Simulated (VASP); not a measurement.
A convergence study with VASP on Bi (a7): a few settings are varied, all else stays as given below, so the limit is that of these other settings. The cell's lengths are 1 % over those of the tabulated start and one atom is moved, so it is off equilibrium.

```xyz
2
Lattice="4.2075 -2.2978 0.0000 4.2075 2.2978 0.0000 2.9527 0.0000 3.7768" Properties=species:S:1:pos:R:3 pbc="T T T"
Bi     2.6600     0.0000     0.8838
Bi     8.7682     0.0000     2.8930
```

These are PBE GGA, VASP's PBE PAW potentials (set 64) (plane waves; VASP) values and carry that method's errors. The last row used: 900 eV cut-off, 8×8×8 Γ-centred mesh, first-order Methfessel-Paxton smearing of 0.10 eV, potentials Bi.

Energies of different potentials or hybrids have different zeros.

```json
[
 {"setting": "ENCUT = 300, POTCAR Bi_d", "E (eV/atom)": "[?]", "pressure (GPa)": "[?]", "largest force (eV/Å)": "[?]", "plane waves": "890"},
 {"setting": "ENCUT = 400, POTCAR Bi_d", "E (eV/atom)": "-3.8865", "pressure (GPa)": "0.70", "largest force (eV/Å)": "0.266", "plane waves": "1350"},
 {"setting": "ENCUT = 520, POTCAR Bi_d", "E (eV/atom)": "-3.8865", "pressure (GPa)": "0.74", "largest force (eV/Å)": "0.266", "plane waves": "2006"},
 {"setting": "ENCUT = 700, POTCAR Bi_d", "E (eV/atom)": "[?]", "pressure (GPa)": "[?]", "largest force (eV/Å)": "0.265", "plane waves": "3092"},
 {"setting": "ENCUT = 900, POTCAR Bi_d", "E (eV/atom)": "-3.8865", "pressure (GPa)": "0.79", "largest force (eV/Å)": "0.265", "plane waves": "4513"},
 {"setting": "ENCUT = 300, POTCAR Bi", "E (eV/atom)": "-3.8747", "pressure (GPa)": "0.81", "largest force (eV/Å)": "0.283", "plane waves": "890"},
 {"setting": "ENCUT = 400, POTCAR Bi", "E (eV/atom)": "-3.8748", "pressure (GPa)": "0.81", "largest force (eV/Å)": "0.283", "plane waves": "1350"},
 {"setting": "ENCUT = 520, POTCAR Bi", "E (eV/atom)": "-3.8748", "pressure (GPa)": "0.81", "largest force (eV/Å)": "0.283", "plane waves": "2006"},
 {"setting": "ENCUT = 700, POTCAR Bi", "E (eV/atom)": "-3.8749", "pressure (GPa)": "0.81", "largest force (eV/Å)": "0.283", "plane waves": "3092"},
 {"setting": "ENCUT = 900, POTCAR Bi", "E (eV/atom)": "-3.8749", "pressure (GPa)": "0.81", "largest force (eV/Å)": "0.283", "plane waves": "4513"}
]
```

Question: Complete the blanks.

Answer: 
- ENCUT = 300, POTCAR Bi_d, E (eV/atom): -3.8862
- ENCUT = 300, POTCAR Bi_d, pressure (GPa): 0.31
- ENCUT = 300, POTCAR Bi_d, largest force (eV/Å): 0.264
- ENCUT = 700, POTCAR Bi_d, E (eV/atom): -3.8866
- ENCUT = 700, POTCAR Bi_d, pressure (GPa): 0.80

Left out are rungs that failed or repeat a setting and relaxations that didn't move; long series are thinned to 24 rows.

The compound is Bi in the a7 structure. The cell was not relaxed at this level, forces remain on its atoms.
